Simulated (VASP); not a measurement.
# FeP (R-3m) in VASP: notebook

One crystal, FeP, is run at these levels: PBE; tasks: single point.

Program: VASP 6.6.1. These are calculated values, not measurements. Logs are shortened: lines on timing, memory, paths and dates and some standing lists are left out, and cuts for length are marked.

## 1. The crystal as given

It takes space group R-3m (No. 166, trigonal). The conventional cell has a = 2.701 Å, b = 2.701 Å, c = 10.352 Å, α = 90.00°, β = 90.00°, γ = 120.00°. Fe (site symmetry -3m) has 6 P at 2.33 Å as nearest neighbours. P (site symmetry -3m) has 6 Fe at 2.33 Å as nearest neighbours.

The cell was built by a generator and needn't be a form met in nature.

## 2. Single point, PBE

Input file INCAR:

```
ALGO = Fast
EDIFF = 1E-6
ENCUT = 520
GGA = PE
ISIF = 2
ISMEAR = -1
LASPH = T
LCHARG = F
LREAL = F
LWAVE = F
NBANDS = 21
NELM = 100
PREC = Accurate
SIGMA = 0.05
```

Input file KPOINTS:

```
k-points
0
Gamma
  5 8 9
```

Input file POSCAR:

```
FeP
1.0
    0.0000000000      1.5593800000      6.9012400000
   -2.7009400000      0.0000000000      0.0000000000
    0.0000000000     -1.5593800000      3.4506200000
Fe P
2 2
Direct
    0.5000000000      0.0000000000      0.5000000000
    0.0000000000      0.5000000000      0.5000000000
    0.0000000000      0.0000000000      0.0000000000
    0.5000000000      0.5000000000      0.0000000000
```

Potentials or basis: VASP PAW PBE potentials, release 64 (Fe, P).

Started as:

```
> cat potpaw_PBE.64/Fe/POTCAR potpaw_PBE.64/P/POTCAR > POTCAR
> mpirun -np 1 vasp_std > vasp.out
```

OUTCAR:

```text
EDIFF = 1E-6
   ENCUT = 520
   GGA = PE
   ISIF = 2
   ISMEAR = -1
   LASPH = T
   LREAL = F
   NELM = 100
   PREC = Accurate

 ion  position               nearest neighbor table
   1  0.500  0.000  0.500-   3 2.33   3 2.33   4 2.33   4 2.33   4 2.33   4 2.33   2 2.70   2 2.70
                             2 2.70   2 2.70
   2  0.000  0.500  0.500-   4 2.33   4 2.33   3 2.33   3 2.33   3 2.33   3 2.33   1 2.70   1 2.70
                             1 2.70   1 2.70
   3  0.000  0.000  0.000-   1 2.33   1 2.33   2 2.33   2 2.33   2 2.33   2 2.33   4 2.70   4 2.70
                             4 2.70   4 2.70
   4  0.500  0.500  0.000-   2 2.33   2 2.33   1 2.33   1 2.33   1 2.33   1 2.33   3 2.70   3 2.70
                             3 2.70   3 2.70

  LATTYP: Found a simple monoclinic cell.
 ALAT       =     3.7866138394
 B/A-ratio  =     0.7132863594
 C/A-ratio  =     1.2283207748
 COS(beta)  =    -0.3999183962

  Lattice vectors:

 A1 = (   0.0000000000,  -1.5593800000,   3.4506200000)
 A2 = (  -2.7009400000,   0.0000000000,   0.0000000000)
 A3 = (   0.0000000000,  -3.1187600000,  -3.4506200000)

Analysis of symmetry for initial positions (statically):
=====================================================================
 Subroutine PRICEL returns following result:

  LATTYP: Found a trigonal (rhomboedric) cell.
 ALAT       =     3.7866164450
 COS(alpha) =     0.7456116348

  Lattice vectors:

 A1 = (   1.3504700000,   0.7796900000,   3.4506200000)
 A2 = (  -1.3504700000,   0.7796900000,   3.4506200000)
 A3 = (   0.0000000000,  -1.5593800000,   3.4506200000)

   2 primitive cells build up your supercell.

 Routine SETGRP: Setting up the symmetry group for a
 simple monoclinic supercell.

 Subroutine GETGRP returns: Found  4 space group operations
 (whereof  4 operations were pure point group operations)
 out of a pool of  4 trial point group operations.

The static configuration has the point symmetry C_2h.

Analysis of symmetry for dynamics (positions and initial velocities):
=====================================================================
 Subroutine PRICEL returns following result:

  LATTYP: Found a trigonal (rhomboedric) cell.
 ALAT       =     3.7866164450
 COS(alpha) =     0.7456116348

  Lattice vectors:

 A1 = (   1.3504700000,   0.7796900000,   3.4506200000)
 A2 = (  -1.3504700000,   0.7796900000,   3.4506200000)
 A3 = (   0.0000000000,  -1.5593800000,   3.4506200000)

   2 primitive cells build up your supercell.

 Routine SETGRP: Setting up the symmetry group for a
 simple monoclinic supercell.

 Subroutine GETGRP returns: Found  4 space group operations
 (whereof  4 operations were pure point group operations)
 out of a pool of  4 trial point group operations.

The dynamic configuration has the point symmetry C_2h.

 Subroutine INISYM returns: Found  4 space group operations
 (whereof  4 operations are pure point group operations),
 and found     2 'primitive' translations

----------------------------------------------------------------------------------------

                                     Primitive cell

  volume of cell :      21.7999

  direct lattice vectors                    reciprocal lattice vectors
     1.350470000  0.779690000  3.450620000     0.370241471  0.213760170  0.096600997
    -1.350470000  0.779690000  3.450620000    -0.370241471  0.213760170  0.096600997
     0.000000000 -1.559380000  3.450620000     0.000000000 -0.427520339  0.096600997

  length of vectors
     3.786616445  3.786616445  3.786613839     0.438296601  0.438296601  0.438298292

  position of ions in fractional coordinates (direct lattice)
     0.500000000  0.500000000  0.500000000
     0.000000000  0.000000000  0.000000000

  ion indices of the primitive-cell ions
   primitive index   ion index
                 1           1
                 2           3

----------------------------------------------------------------------------------------

 KPOINTS: k-points

Automatic generation of k-mesh.
 Grid dimensions read from file:
 generate k-points for:    5    8    9

 Generating k-lattice:

  Cartesian coordinates                     Fractional coordinates (reciprocal lattice)
     0.000000000  0.042752034  0.019320199     0.200000000  0.000000000 -0.000000000
    -0.046280184  0.000000000  0.000000000     0.000000000  0.125000000  0.000000000
     0.000000000 -0.047502260  0.010733444     0.000000000  0.000000000  0.111111111

  Length of vectors
     0.046914886  0.046280184  0.048699810

  Shift w.r.t. Gamma in fractional coordinates (k-lattice)
     0.000000000  0.000000000  0.000000000

 Subroutine IBZKPT returns following result:
 ===========================================

 Found    115 irreducible k-points:

 Following reciprocal coordinates:
            Coordinates               Weight
  0.000000  0.000000  0.000000      1.000000
  0.200000  0.000000 -0.000000      2.000000
  0.400000  0.000000 -0.000000      2.000000
  0.000000  0.125000  0.000000      2.000000
  0.200000  0.125000 -0.000000      4.000000
  0.400000  0.125000 -0.000000      4.000000
[... 16 lines left out ...]
  0.400000  0.125000  0.111111      4.000000
 -0.400000  0.125000  0.111111      4.000000
 [... further k-points ...]
   k-points           NKPTS =    115   k-points in BZ     NKDIM =    115   number of bands    NBANDS=     21
   number of dos      NEDOS =    301   number of ions     NIONS =      4
   total plane-waves  NPLWV =  30240
   dimension x,y,z NGX =    54 NGY =   20 NGZ =   28
   dimension x,y,z NGXF=   108 NGYF=   40 NGZF=   56
   ions per type =               2   2
   NGX,Y,Z   is equivalent  to a cutoff of  12.69, 12.31, 12.29 a.u.
   NGXF,Y,Z  is equivalent  to a cutoff of  25.38, 24.62, 24.59 a.u.
 SYSTEM =  unknown system
   PREC   = accura    normal or accurate (medium, high low for compatibility)
   ISTART =      0    job   : 0-new  1-cont  2-samecut
   ICHARG =      2    charge: 1-file 2-atom 10-const
   ISPIN  =      1    spin polarized calculation?
   LNONCOLLINEAR =      F non collinear calculations
   LSORBIT =      F    spin-orbit coupling
   LASPH  =      T    aspherical Exc in radial PAW
   ENCUT  =  520.0 eV  38.22 Ry    6.18 a.u.  13.16  5.02  7.04*2*pi/ulx,y,z
   NELM   =    100;   NELMIN=  2; NELMDL= -5     # of ELM steps
   EDIFF  = 0.1E-05   stopping-criterion for ELM
   LREAL  =      F    real-space projection
   EDIFFG = 0.1E-04   stopping-criterion for IOM
   NSW    =      0    number of steps for IOM
   IBRION =     -1    ionic relax: 0-MD 1-quasi-New 2-CG
   NFREE  =      0    steps in history (QN), initial steepest desc. (CG)
   ISIF   =      2    stress and relaxation
   ISYM   =      2    0-nonsym 1-usesym 2-fastsym
   POTIM  = 0.5000    time-step for ionic-motion
   TEBEG  =    0.0;   TEEND  =   0.0 temperature during run
   PSTRESS=    0.0 pullay stress
   NELECT =      26.0000    total number of electrons
   NUPDOWN=      -1.0000    fix difference up-down
   EMIN   =  10.00;   EMAX   =-10.00  energy-range for DOS
   EFERMI =   0.00;   METHOD = LEGACY
   ISMEAR =    -1;   SIGMA  =   0.05  broadening in eV -4-tet -1-fermi 0-gaus
   EFERMI_NEDOS =   21; number of points for ismear=-14 and -15
   IALGO  =     68    algorithm
   IMIX   =      4    mixing-type and parameters
     AMIX     =   0.40;   BMIX     =  1.00
     AMIX_MAG =   1.60;   BMIX_MAG =  1.00
  volume/ion in A,a.u.               =      10.90        73.56
  Fermi-wavevector in a.u.,A,eV,Ry     =   1.377963  2.603972 25.834493  1.898782
  Thomas-Fermi vector in A             =   2.503068
   LORBIT       =      0    0 simple, 1 ext, 2 COOP (PROOUT), +10 PAW based schemes
   GGA     = PE    functional components
   LHFCALC =     F    Hartree Fock is set to
   AEXX    =    0.0000 exact exchange contribution
   IVDW    =     0    specifies the selected vdW correction
   LEPSILON=     F    determine dielectric tensor
   LRPA    =     F    only Hartree local field effects (RPA)
 non-spin polarized calculation
 RMM-DIIS sequential band-by-band and
  energy-cutoff  :      520.00
  volume of cell :       43.60
 maximum number of plane-waves:      1192
 NGX is ok and might be reduce to    54
   NGX = 27   NGY = 11   NGZ = 15

 number of electron      25.9999994 magnetization

 Free energy of the ion-electron system (eV)
  ---------------------------------------------------
  ext. energy  EPLUGINS =         0.00000000
  ---------------------------------------------------
  free energy    TOTEN  =       -28.23149398 eV

  energy without entropy =      -28.19856683  energy(sigma->0) =      -28.21503040

 E-fermi :  10.1546     XC(G=0): -13.0410

 val. band max:       10.1386323585   @ k =   0.2000   0.0000   0.2222
 cond. band min:      10.1548981557   @ k =  -0.2000   0.3750   0.2222
 fundamental gap:      0.0162657971
 Fermi energy:        10.1545704239

 k-point     1 :       0.0000    0.0000    0.0000
  band No.  band energies     occupation
      1      -5.6646      2.00000
      2      -0.4707      2.00000
      3       2.7196      2.00000
      4       6.1762      2.00000
      5       6.1859      2.00000
      6       6.4024      2.00000
[... 13 lines left out ...]
     20      15.7850      0.00000
     21      18.1769      0.00000

 k-point     2 :       0.2000    0.0000   -0.0000
  band No.  band energies     occupation
      1      -5.3612      2.00000
      2      -1.4980      2.00000
      3       3.7194      2.00000
      4       5.4414      2.00000
      5       6.0434      2.00000
      6       6.7910      2.00000
[... 13 lines left out ...]
     20      15.3753      0.00000
     21      18.2855      0.00000

 k-point     3 :       0.4000    0.0000   -0.0000
  band No.  band energies     occupation
      1      -4.4798      2.00000
      2      -3.1167      2.00000
      3       4.6873      2.00000
      4       4.9373      2.00000
      5       6.2614      2.00000
      6       6.8758      2.00000
[... 13 lines left out ...]
     20      17.0045      0.00000
     21      18.1397      0.00000
[... 457 lines left out ...]
 k-point    23 :       0.4000    0.1250    0.1111
  band No.  band energies     occupation
      1      -4.8910      2.00000
      2      -1.1929      2.00000
      3       3.6091      2.00000
      4       4.2399      2.00000
      5       6.1413      2.00000
      6       6.5330      2.00000
[... 13 lines left out ...]
     20      16.1419      0.00000
     21      18.7430      0.00000

 k-point    24 :      -0.4000    0.1250    0.1111
  band No.  band energies     occupation
      1      -3.9933      2.00000
      2      -2.8587      2.00000
      3       3.9276      2.00000
      4       4.9775      2.00000
      5       6.2902      2.00000
      6       7.0377      2.00000
[... 13 lines left out ...]
     20      17.2746      0.00000
     21      17.6408      0.00000

 [... further k-points ...]

------------------------ aborting loop because EDIFF is reached ----------------------------------------

  FORCE on cell =-STRESS in cart. coord.  units (eV):
  Direction    XX          YY          ZZ          XY          YZ          ZX
  --------------------------------------------------------------------------------------
  -------------------------------------------------------------------------------------
  Total       -0.0182103      0.1471596      0.0949422      0.0000000      0.1107045      0.0000000
  in kB       -0.6691794      5.4077157      3.4888695      0.0000000      4.0680902      0.0000000
  external PRESSURE =       2.7424686 kB  Pullay stress =       0.0000000 kB

 VOLUME and BASIS-vectors are now :
 -----------------------------------------------------------------------------
  energy-cutoff  :      520.00
  volume of cell :       43.60
      direct lattice vectors                 reciprocal lattice vectors
     0.000000000  1.559380000  6.901240000     0.000000000  0.213760170  0.096600997
    -2.700940000  0.000000000  0.000000000    -0.370241471  0.000000000  0.000000000
     0.000000000 -1.559380000  3.450620000     0.000000000 -0.427520339  0.096600997

 POSITION                                       TOTAL-FORCE (eV/Angst)
 -----------------------------------------------------------------------------------
      0.00000      0.00000      5.17593         0.000000      0.000000      0.000000
     -1.35047     -0.77969      1.72531         0.000000     -0.000000     -0.000000
      0.00000      0.00000      0.00000         0.000000     -0.000000      0.000000
     -1.35047      0.77969      3.45062        -0.000000     -0.000000      0.000000
 -----------------------------------------------------------------------------------
    total drift:                               -0.000000     -0.000000      0.000000

  FREE ENERGIE OF THE ION-ELECTRON SYSTEM (eV)
  ---------------------------------------------------
  free  energy   TOTEN  =       -28.2314939780 eV

  energy  without entropy=      -28.1985668260  energy(sigma->0) =      -28.21503040
```

Wall time 2.1 min (1 thread of Intel Xeon Platinum 8488C (Sapphire Rapids), shared host); peak memory 0.23 GiB.

Results:

| Property | Result |
| --- | --- |
| Free energy | -28.2315 eV |
| Pressure | 0.3 GPa |
| Band gap on the k mesh | none (metal or under the smearing width) |

## 3. Single point, PBE, collinear spin, ferromagnetic start

Changes to INCAR since step 2:

```diff
@@ -6,7 +6,11 @@
 ISMEAR = -1
+ISPIN = 2
 LASPH = T
 LCHARG = F
+LMAXMIX = 4
+LORBIT = 11
 LREAL = F
 LWAVE = F
-NBANDS = 21
+MAGMOM = 3 3 0 0
+NBANDS = 25
 NELM = 100
```

KPOINTS is that of step 2.

POSCAR is that of step 2.

Potentials or basis: VASP PAW PBE potentials, release 64 (Fe, P).

Started as:

```
> cat potpaw_PBE.64/Fe/POTCAR potpaw_PBE.64/P/POTCAR > POTCAR
> mpirun -np 1 vasp_std > vasp.out
```

Run time: 6.3 min. Hardware: 1 thread of Intel Xeon Platinum 8488C (Sapphire Rapids), shared host; peak memory 0.32 GiB.

The run converged. Its results:

```
Free energy                                           : -28.2326 eV
Pressure                                              : 0.5 GPa
Band gap on the k mesh                                : none (metal or under the smearing width)
Net moment                                            : 0.47 μB per cell
Site moments                                          : Fe +0.24; P -0.00 μB
Valence electrons inside the program's atomic spheres : Fe 7.61; P 2.41
```

Stress tensor (GPa, compression positive):
```
0.24 0.00 0.00
0.00 0.79 0.32
0.00 0.32 0.43
```

Levels at points of the mesh, in eV from the Fermi level:
Spin up:
```tsv
k point	band 11	band 12	band 13	band 14	band 15	band 16
(0.00, 0.00, 0.00)	-1.28	-0.98	-0.98	0.20	0.87	1.62
(0.00, 0.50, 0.00)	-0.52	-0.52	-0.11	-0.11	1.27	1.27
```
Spin down:
```tsv
k point	band 9	band 10	band 11	band 12	band 13	band 14	band 15	band 16	band 17	band 18
(0.00, 0.00, 0.00)	-1.41	-1.40	-1.10	-0.82	-0.81	0.55	1.09	1.63	4.57	4.78
(0.00, 0.50, 0.00)	-1.58	-1.58	-0.38	-0.38	0.16	0.16	1.43	1.43	4.47	4.47
```

## 4. Single point, PBE, collinear spin, antiferromagnetic start

Changes to INCAR since step 3:

```diff
@@ -13,3 +13,3 @@
 LWAVE = F
-MAGMOM = 3 3 0 0
+MAGMOM = 3 -3 0 0
 NBANDS = 25
```

KPOINTS is that of step 3.

POSCAR is that of step 3.

Started as:

```
> cat potpaw_PBE.64/Fe/POTCAR potpaw_PBE.64/P/POTCAR > POTCAR
> mpirun -np 1 vasp_std > vasp.out
```

Run time: 7.5 min. Hardware: 1 thread of Intel Xeon Platinum 8488C (Sapphire Rapids), shared host; peak memory 0.32 GiB.

The run converged. Its results:

| Quantity | Value |
| --- | --- |
| Free energy | -28.2315 eV |
| Pressure | 0.3 GPa |
| Band gap on the k mesh | none (metal or under the smearing width) |
| Net moment | 0.00 μB per cell |
| Site moments | Fe +0.09, -0.09; P +0.00, -0.00 μB |
| Valence electrons inside the program's atomic spheres | Fe 7.61; P 2.41 |

Stress tensor (GPa, compression positive):
```
-0.01  0.00  0.00
 0.00  0.59  0.43
 0.00  0.43  0.39
```

Levels at points of the mesh, in eV from the Fermi level:
Spin up:
```
           k point  band 11  band 12  band 13  band 14  band 15  band 16
(0.00, 0.00, 0.00)    -1.20    -0.91    -0.91     0.36     0.97     1.62
(0.00, 0.50, 0.00)    -0.48    -0.45    -0.05     0.08     1.30     1.37
```
Spin down:
| k point | band 11 | band 12 | band 13 | band 14 | band 15 | band 16 |
| --- | --- | --- | --- | --- | --- | --- |
| (0.00, 0.00, 0.00) | -1.20 | -0.91 | -0.91 | 0.36 | 0.97 | 1.62 |
| (0.00, 0.50, 0.00) | -0.48 | -0.45 | -0.05 | 0.08 | 1.30 | 1.37 |

## 5. Overview

| spin | further INCAR settings | gap on the mesh (eV) | pressure (GPa) | moment (μB) |
| --- | --- | --- | --- | --- |
| off | ALGO = Fast; EDIFF = 1e-06; NBANDS = 21 | none | 0.3 | - |
| collinear, ferromagnetic start | ALGO = Fast; EDIFF = 1e-06; NBANDS = 25 | none | 0.5 | 0.47 |
| collinear, antiferromagnetic start | ALGO = Fast; EDIFF = 1e-06; NBANDS = 25 | none | 0.3 | 0.00 |

Alike in all rows: task single point; level PBE; potentials or basis VASP PAW PBE potentials, release 64 (Fe, P); cell as given; k mesh 5 × 8 × 9; cutoff (eV) 520; smearing fermi-dirac 0.05 eV.

Every run on the cell as given and a fine mesh finds a metal.

Total energies depend on the potentials used, so only differences within one code and one set of settings carry meaning.
